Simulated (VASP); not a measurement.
A 63-atom supercell of ZnS (zinc blende) holds S vacancy in charge state +0. It is relaxed twice, with the total moment held at 0 and at 2 μB. The numbers are results of PBE GGA, VASP's PBE PAW potentials (set 64) (plane waves; VASP 6.6.1), not measurements. Run with PREC = Normal, LREAL = Auto, ISYM = 0, EDIFF = 1E-5, 400 eV cut-off, 1×1×1 Γ-centred mesh, Gaussian smearing of 0.050 eV, potentials Zn S.

The supercell is sampled at Γ alone, which is coarse: total energies, pressure and levels can be off, energies of defects by several tenths of an eV.

Task: Which spin state lies lower, and by how much?

Result: The state with 0 μB lies lower, by 1.45 eV.

The cell is a supercell with a defect, built from ZnS (zinc blende).
